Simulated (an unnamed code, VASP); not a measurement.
# Cross-check of Ta9Te7Se11 (TaSe1.2Te0.8, 1T polymorph) between VASP and the unnamed code, part 2 of 3

Aim: how closely do two programs agree when they are given the same cell, functional and k mesh? The cell is invented: As first built, before any earlier steps moved the atoms or strained the cell (in the runner's words): 3x3x1 conventional cells of the TaSe2 type (27 atoms: 11 Se, 7 Te, 9 Ta); Se/Te share their sites, the best of 600 random draws by like-pair counts in two shells; start lattice of TaSe2; atoms moved at random by 0.02 A. It may not be a known or stable phase. Of the first pair: The structure shown is the start of the unnamed-code relaxation below; VASP solves that cell, so the two are compared at the walk's first step.

VASP 6.6.1 and the unnamed code.

So far: Set-up; the unnamed code: relaxation, LDA.

### Step 3. VASP: single point, LDA, start cell, pair 1

Level of this step: LDA; plane waves and PAW (Se, Te, Ta_pv); invented cell (VASP).

The same cell, functional (in two slightly different forms), mesh and smearing now go to VASP, with its own data sets.

Lines of VASP's logs that name or quote its potential files are left out.

Input file INCAR:

```
SYSTEM = Ta9Te7Se11
PREC = Accurate
ENCUT = 400
EDIFF = 1E-06
NELM = 120
ISMEAR = 1
SIGMA = 0.15
LREAL = .FALSE.
ALGO = Normal
GGA = PW92
NBANDS = 124
LASPH = .TRUE.
LORBIT = 11
LWAVE = .FALSE.
LCHARG = .FALSE.
ISIF = 2
GGA_COMPAT = .FALSE.
KPAR = 4
```

Input file POSCAR:

```
Ta9Te7Se11
1.0
   10.5295400000      0.0000000000      0.0000000000
   -5.2647700000      9.1188500000      0.0000000000
    0.0000000000      0.0000000000      6.5996000000
Se Te Ta
11 7 9
Direct
    0.1115114692      0.5557060375      0.2456360992
    0.2225408974      0.7740230402      0.7501515243
    0.1078755399      0.8874803292      0.2451057640
    0.5574419126      0.1133585924      0.7510152130
    0.4469202252      0.2268597466      0.2491060064
    0.5535101326      0.4461746821      0.7538184132
    0.4450910645      0.8897832512      0.2493029881
    0.8906992448      0.1134243901      0.7546517971
    0.7802621593      0.2235808243      0.2441663131
    0.8882981276      0.4486749974      0.7509546033
    0.7770193313      0.8912746673      0.2501363719
    0.2234367776      0.1140385027      0.7519546639
    0.1090471092      0.2193478344      0.2529244197
    0.2233992759      0.4461527495      0.7487423480
    0.4436031966      0.5517691376      0.2447724104
    0.5586221844      0.7810853342      0.7584853627
    0.7765266896      0.5528767334      0.2479998788
    0.8890900711      0.7795610192      0.7551215225
    0.0042914551      0.0016120454      0.9998636281
    0.0008456504      0.3328928538      0.9988787199
    0.9989090792      0.6663449887      0.9983938421
    0.3320404369      0.9969349205      0.9988332626
    0.3338256759      0.3317962243      0.9971361901
    0.3363709402      0.6656760447      0.0055003334
    0.6672773984      0.0012391913      0.0028638099
    0.6647923464      0.3317633254      0.0004545730
    0.6675691403      0.6684614836      0.9987575005
```

Input file KPOINTS:

```
Automatic mesh
0
Gamma
3 3 4
0 0 0
```

The projector-augmented-wave data sets are Se, Te and Ta_pv (LDA family, release 64).

The run is started by

```sh
mpirun -np 4 vasp_std
```

Numbers of over 12 decimals in the logs are rounded to 6 here.

The program printed:

```text
[banner, memory and clock lines left out]
running    4 mpi-ranks, on    1 nodes
 distrk:  each k-point on    1 cores,    4 groups
 distr:  one band on    1 cores,    1 groups

 POSCAR found type information on POSCAR SeTeTa
 POSCAR found :  3 types and      27 ions
|                                                                             |
|               ----> ADVICE to this user running VASP <----                  |
|                                                                             |
|     You have a (more or less) 'large supercell' and for larger cells it     |
|     might be more efficient to use real-space projection operators.         |
|     Therefore, try LREAL= Auto in the INCAR file.                           |
|     Mind: For very accurate calculation, you might also keep the            |
|     reciprocal projection scheme (i.e. LREAL=.FALSE.).                      |
|                                                                             |

|                                                                             |
|               ----> ADVICE to this user running VASP <----                  |
|                                                                             |
|     You enforced a specific xc type in the INCAR file but a different       |
|     [... a line on the potential file left out ...]
|     I HOPE YOU KNOW WHAT YOU ARE DOING!                                     |
|                                                                             |

 LDA part: xc-table for (Slater(with rela. corr.)+PW92), standard interpolation
 POSCAR, INCAR and KPOINTS ok, starting setup
 FFT: planning ... GRIDC
 FFT: planning ... GRID_SOFT
 FFT: planning ... GRID
 WAVECAR not read
 entering main loop
       N       E                     dE             d eps       ncg     rms          rms(c)
DAV:   1     0.150765047305E+04    0.15077E+04   -0.86009E+04  5344   0.123E+03
DAV:   2    -0.803098587841E+02   -0.15880E+04   -0.15418E+04  5628   0.314E+02
DAV:   3    -0.204358054839E+03   -0.12405E+03   -0.12034E+03  5712   0.795E+01
DAV:   4    -0.209169937284E+03   -0.48119E+01   -0.47374E+01  5600   0.151E+01
DAV:   5    -0.209367258226E+03   -0.19732E+00   -0.19658E+00  6808   0.286E+00    0.502E+01
DAV:   6    -0.202694190031E+03    0.66731E+01   -0.33377E+01  5480   0.145E+01    0.258E+01
DAV:   7    -0.202255381864E+03    0.43881E+00   -0.15986E+01  5748   0.925E+00    0.108E+01
DAV:   8    -0.201249837773E+03    0.10055E+01   -0.47101E+00  6192   0.612E+00    0.347E+00
DAV:   9    -0.201092334393E+03    0.15750E+00   -0.81672E-01  6016   0.253E+00    0.167E+00
DAV:  10    -0.201086596367E+03    0.57380E-02   -0.98455E-02  5880   0.968E-01    0.836E-01
DAV:  11    -0.201084218535E+03    0.23778E-02   -0.20581E-02  6000   0.542E-01    0.568E-01
DAV:  12    -0.201082392090E+03    0.18264E-02   -0.14502E-02  5848   0.424E-01    0.361E-01
DAV:  13    -0.201082250216E+03    0.14187E-03   -0.21834E-03  5752   0.149E-01    0.181E-01
DAV:  14    -0.201082150925E+03    0.99290E-04   -0.84793E-04  5688   0.904E-02    0.105E-01
DAV:  15    -0.201082144942E+03    0.59838E-05   -0.26551E-04  6392   0.605E-02    0.497E-02
DAV:  16    -0.201082135082E+03    0.98595E-05   -0.66637E-05  6248   0.315E-02    0.212E-02
DAV:  17    -0.201082132330E+03    0.27516E-05   -0.12626E-05  6104   0.143E-02    0.142E-02
DAV:  18    -0.201082131910E+03    0.42067E-06   -0.23290E-06  3552   0.597E-03
   1 F= -.20108213E+03 E0= -.20108078E+03  d E =-.404845E-02
```

From OUTCAR (step 3):

```text
ion  position               nearest neighbor table
   1  0.112  0.556  0.246-  24 2.59  20 2.60  21 2.61
   2  0.223  0.774  0.750-  22 2.61  21 2.62  24 2.64
   3  0.108  0.887  0.245-  19 2.56  21 2.59  22 2.61
   4  0.557  0.113  0.751-  26 2.58  25 2.62  22 2.63
   5  0.447  0.227  0.249-  26 2.58  23 2.59  22 2.67
   6  0.554  0.446  0.754-  23 2.57  27 2.59  26 2.62
   7  0.445  0.890  0.249-  25 2.60  22 2.60  24 2.60
   8  0.891  0.113  0.755-  20 2.57  25 2.61  19 2.62
   9  0.780  0.224  0.244-  25 2.58  20 2.58  26 2.60
  10  0.888  0.449  0.751-  21 2.57  26 2.62  20 2.65
  11  0.777  0.891  0.250-  25 2.58  27 2.62  19 2.65
  12  0.223  0.114  0.752-  23 2.56  19 2.58  22 2.63  14 3.50  18 3.52
  13  0.109  0.219  0.253-  19 2.59  20 2.63  23 2.66  15 3.51
  14  0.223  0.446  0.749-  20 2.62  24 2.62  23 2.62  12 3.50  16 3.53
  15  0.444  0.552  0.245-  24 2.56  23 2.59  27 2.61  17 3.50  13 3.51
  16  0.559  0.781  0.758-  27 2.57  25 2.58  24 2.60  18 3.49  14 3.53
  17  0.777  0.553  0.248-  26 2.60  21 2.61  27 2.63  15 3.50
  18  0.889  0.780  0.755-  27 2.58  19 2.59  21 2.59  16 3.49  12 3.52
  19  0.004  0.002  1.000-   3 2.56  12 2.58  18 2.59  13 2.59   8 2.62  11 2.65  23 3.47  22 3.48
                            21 3.50  20 3.51  27 3.53  25 3.55
  20  0.001  0.333  0.999-   8 2.57   9 2.58   1 2.60  14 2.62  13 2.63  10 2.65  25 3.50  19 3.51
                            23 3.51  24 3.52  21 3.52  26 3.53
  21  0.999  0.666  0.998-  10 2.57  18 2.59   3 2.59   1 2.61  17 2.61   2 2.62  22 3.49  27 3.50
                            19 3.50  26 3.52  20 3.52  24 3.56
  22  0.332  0.997  0.999-   7 2.60   3 2.61   2 2.61  12 2.63   4 2.63   5 2.67  19 3.48  21 3.49
                            25 3.51  24 3.51  26 3.51  23 3.52
  23  0.334  0.332  0.997-  12 2.56   6 2.57  15 2.59   5 2.59  14 2.62  13 2.66  19 3.47  26 3.49
                            24 3.50  20 3.51  22 3.52  27 3.53
  24  0.336  0.666  0.006-  15 2.56   1 2.59   7 2.60  16 2.60  14 2.62   2 2.64  27 3.47  23 3.50
                            25 3.51  22 3.51  20 3.52  21 3.56
  25  0.667  0.001  0.003-  16 2.58   9 2.58  11 2.58   7 2.60   8 2.61   4 2.62  26 3.49  20 3.50
                            27 3.51  22 3.51  24 3.51  19 3.55
  26  0.665  0.332  0.000-   5 2.58   4 2.58  17 2.60   9 2.60  10 2.62   6 2.62  23 3.49  25 3.49
                            22 3.51  21 3.52  27 3.53  20 3.53
  27  0.668  0.668  0.999-  16 2.57  18 2.58   6 2.59  15 2.61  11 2.62  17 2.63  24 3.47  21 3.50
                            25 3.51  19 3.53  23 3.53  26 3.53

  LATTYP: Found a hexagonal cell.
 ALAT       =    10.5295400000
 C/A-ratio  =     0.6267700203

 Subroutine GETGRP returns: Found  1 space group operations
 (whereof  1 operations were pure point group operations)

The static configuration has the point symmetry C_1 .

 Found     19 irreducible k-points:

   k-points           NKPTS =     19   k-points in BZ     NKDIM =     19   number of bands    NBANDS=    124

   dimension x,y,z NGX =    70 NGY =   70 NGZ =   48
   dimension x,y,z NGXF=   140 NGYF=  140 NGZF=   96

   ENCUT  =  400.0 eV  29.40 Ry    5.42 a.u.  17.17 17.17 10.76*2*pi/ulx,y,z

   NELECT =     207.0000    total number of electrons

 k-points in reciprocal lattice and weights: Automatic mesh
   0.00000000  0.00000000  0.00000000       0.028
   0.33333333  0.00000000  0.00000000       0.056
   0.00000000  0.33333333  0.00000000       0.056
  -0.33333333  0.33333333  0.00000000       0.056
   0.33333333  0.33333333  0.00000000       0.056
   0.00000000  0.00000000  0.25000000       0.056
   0.33333333  0.00000000  0.25000000       0.056
   0.00000000  0.33333333  0.25000000       0.056
  -0.33333333  0.33333333  0.25000000       0.056
[...]
-0.33333333  0.33333333  0.50000000       0.056
   0.33333333  0.33333333  0.50000000       0.056

 average (electrostatic) potential at core
       1 -59.0138       2 -59.0191       3 -59.0031       4 -58.9893       5 -59.0185
       6 -59.0350       7 -58.9989       8 -59.0161       9 -59.0304      10 -58.9832
      11 -58.9903      12 -89.6190      13 -89.5922      14 -89.5817      15 -89.6444
      16 -89.6101      17 -89.5878      18 -89.6253      19 -37.9680      20 -38.1569
      21 -38.1479      22 -38.3212      23 -37.8457      24 -37.9900      25 -38.2725
      26 -38.2919      27 -37.8795

 E-fermi :   5.6534

 k-point     1 :       0.0000    0.0000    0.0000
  band No.  band energies     occupation
    ...
    102       5.0056      2.00000
    103       5.0259      2.00000
    104       5.3602      2.01843
    105       5.6652      0.86814
    106       5.6865      0.63712
    107       6.0089     -0.00407
    108       6.0228     -0.00274
    109       6.7335     -0.00000
    110       6.7437     -0.00000
    111       7.2790     -0.00000
    ...

 k-point     2 :       0.3333    0.0000    0.0000
  band No.  band energies     occupation
    ...
    102       5.3681      2.02165
    103       5.5007      2.05380
    104       5.5465      1.92886
    105       5.6493      1.04646
    106       5.6697      0.81778
    107       6.3072     -0.00000
    108       6.4205     -0.00000
    109       6.4656     -0.00000
    110       6.7004     -0.00000
    111       6.7274     -0.00000
    ...

 k-point     3 :       0.0000    0.3333    0.0000
  band No.  band energies     occupation
    ...
    101       5.1127      2.00000
    102       5.3875      2.03099
    103       5.5132      2.03394
    104       5.5227      2.01244
    105       5.6320      1.23966
    106       5.7163      0.35497
    107       6.2660     -0.00000
    108       6.4671     -0.00000
    109       6.5085     -0.00000
    110       6.6891     -0.00000
    ...

  Total       11.4289203     14.0504207     32.7431726     -0.1122975      1.9138540      0.2853398
  in kB       28.8967301     35.5248969     82.7874023     -0.2839315      4.8389631      0.7214493
  external PRESSURE =      49.0696764 kB  Pullay stress =       0.0000000 kB

  energy-cutoff  :      400.00
  volume of cell :      633.68
      direct lattice vectors                 reciprocal lattice vectors
    10.529540000  0.000000000  0.000000000     0.094970910  0.054831475  0.000000000
    -5.264770000  9.118850000  0.000000000     0.000000000  0.109662951  0.000000000
     0.000000000  0.000000000  6.599600000     0.000000000  0.000000000  0.151524335

 POSITION                                       TOTAL-FORCE (eV/Angst)
 -----------------------------------------------------------------------------------
     -1.75150      5.06740      1.62110        -0.061809     -0.057498      0.043818
     -1.73180      7.05820      4.95070        -0.092989      0.368298      0.310710
     -3.53650      8.09280      1.61760         0.419184      0.081039      0.153469
      5.27280      1.03370      4.95640        -0.065729     -0.198124      0.247352
      3.51150      2.06870      1.64400         0.167520     -0.597458     -0.165201
      3.47920      4.06860      4.97490         0.476117     -0.102163     -0.203181
      0.00210      8.11380      1.64530        -0.054930      0.148515     -0.083951
      8.78150      1.03430      4.98040        -0.165978     -0.093018     -0.054852
      7.03870      2.03880      1.61140        -0.239730      0.016850      0.133105
      6.99120      4.09140      4.95600         0.060710     -0.318964      0.190143
      3.48930      8.12740      1.65080         0.044815     -0.050655     -0.164055
      1.75230      1.03990      4.96260         0.407493     -0.609454     -3.897781
     -0.00660      2.00020      1.66920        -0.004718      0.372876      3.055278
      0.00340      4.06840      4.94140        -0.161569      0.071144     -3.168920
      1.76600      5.03150      1.61540         0.136686      0.186900      4.086856
      1.76980      7.12260      5.00570        -0.341682      0.086176     -4.169015
      5.26570      5.04160      1.63670         0.141379      0.215216      3.388409
      5.25750      7.10870      4.98350         0.188288     -0.065974     -4.002740
      0.03670      0.01470      6.59870        -1.176920     -0.427326      1.341955
     -1.74370      3.03560      6.59220        -1.615083      0.051233      0.012835
      7.00990      6.07630      6.58900         1.964902     -0.023896      0.125255
     -1.75240      9.09090      6.59190         0.851931     -0.311862      1.007654
      1.76820      3.02560      6.58070         1.322382      0.000747      0.506390
      0.03720      6.07020      0.03630        -2.311856      1.122386      0.643291
      7.01960      0.01130      0.01890        -0.056705      1.336297      1.182760
      5.25330      3.02530      0.00300        -0.005512     -1.070697     -1.276065
      3.50990      6.09560      6.59140         0.173802     -0.130587      0.756480
 -----------------------------------------------------------------------------------
    total drift:                                0.000150     -0.000034      0.000621

  FREE ENERGIE OF THE ION-ELECTRON SYSTEM (eV)
  ---------------------------------------------------
  free  energy   TOTEN  =      -201.0821319097 eV

  energy  without entropy=     -201.0780834600  energy(sigma->0) =     -201.08078243

 total charge
# of ion       s       p       d       tot
------------------------------------------
    1        1.475   2.353   0.056   3.884
    2        1.477   2.340   0.053   3.870
    3        1.473   2.362   0.058   3.893
    4        1.475   2.348   0.054   3.877
    5        1.475   2.347   0.055   3.878
    6        1.474   2.360   0.058   3.892
    7        1.475   2.351   0.054   3.880
    8        1.474   2.359   0.057   3.890
    9        1.476   2.359   0.057   3.892
   10        1.475   2.350   0.053   3.878
   11        1.474   2.347   0.053   3.875
   12        1.389   2.119   0.093   3.601
   13        1.388   2.095   0.084   3.568
   14        1.387   2.104   0.086   3.577
   15        1.390   2.119   0.094   3.602
   16        1.389   2.127   0.094   3.610
   17        1.389   2.107   0.086   3.582
   18        1.390   2.121   0.092   3.603
   19        0.310   6.195   2.487   8.992
   20        0.304   6.184   2.405   8.893
   21        0.307   6.188   2.416   8.911
   22        0.295   6.168   2.341   8.803
   23        0.313   6.203   2.539   9.056
   24        0.311   6.193   2.478   8.982
   25        0.303   6.182   2.369   8.853
   26        0.302   6.180   2.360   8.841
   27        0.315   6.201   2.536   9.052
--------------------------------------------------
tot         28.706  96.365  23.168 148.239

[... 3 further parts left out ...]
```

The run ends at a pressure of 4.91 GPa, with forces up to 4.2 eV/Å.

### Step 4. Side by side

Known differences besides the potentials themselves: the data sets hold 405 valence electrons in the unnamed code (on its default PAW (the set named soft_2) files) and 207 in VASP; the cutoff is 420 eV in the unnamed code and 400 eV in VASP; VASP's log shows a relativistic correction to its local exchange, the unnamed code's none. Total energies have different zeros and are not compared.

Forces on 7 of the 27 atoms, those with the largest forces and the largest differences (eV/Å; atoms numbered as in POSCAR):

| atom | unnamed code x, y, z | VASP x, y, z |
| --- | --- | --- |
| Te12 | 0.404, -0.607, -3.817 | 0.407, -0.609, -3.898 |
| Te13 | -0.002, 0.372, 2.976 | -0.005, 0.373, 3.055 |
| Te14 | -0.159, 0.071, -3.088 | -0.162, 0.071, -3.169 |
| Te15 | 0.138, 0.188, 4.003 | 0.137, 0.187, 4.087 |
| Te16 | -0.340, 0.082, -4.086 | -0.342, 0.086, -4.169 |
| Te17 | 0.140, 0.216, 3.312 | 0.141, 0.215, 3.388 |
| Te18 | 0.188, -0.067, -3.921 | 0.188, -0.066, -4.003 |

The forces differ by 32 meV/Å r.m.s., which is 2.6 % of the r.m.s. force of 1.247 eV/Å (both taken over all components).

### Step 5. The unnamed code: relaxation, LDA

This run makes the geometry at which the two programs are then compared. The cell compared in this pair holds 610.63 Å³, against 633.68 Å³ for the pair before.

The structure compared here is the end of the unnamed-code relaxation.

This is the run of step 2 again, met here at its other cell.

(Continued in part 3 of 3.)

[Lines on the potential files, build, host, timing and source positions are cut from VASP's logs without a mark.]

[Logs are printed without paths, hosts, clocks, repeated set-up lines and the standing remarks that a program may print on its own settings, such as how far it seeks lower states.]

[Hosts, paths, dates, database ids (printed as entryN), source tags and the programs' standing remarks are cut or masked in the printed files.]

[VASP runs that did not converge can be left out without a line of their own.]
